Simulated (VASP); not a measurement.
Given:

```
TaC
1.0
    0.00000     2.23000     2.23000
    2.23000     0.00000     2.23000
    2.23000     2.23000     0.00000
Ta C
1 1
Cartesian
  0.00000   0.00000   0.00000
  2.23000   2.23000   2.23000
```

Calculation: PBE GGA, VASP's PBE PAW potentials (set 64) (plane waves; VASP). Run with 520 eV cut-off, 11×11×11 Γ-centred mesh, first-order Methfessel-Paxton smearing of 0.10 eV, potentials Ta_pv C.

Task: Give the stress tensor in GPa (positive for a compressed cell).

Result: 
```
4.17  0.00  0.00
0.00  4.17  0.00
0.00  0.00  4.17
```
The pressure is its mean diagonal, 4.17 GPa.

The compound is TaC in the rock salt structure. The cell was not relaxed at this level. The electron count is odd and the run is not spin-polarised, which forces a metal.
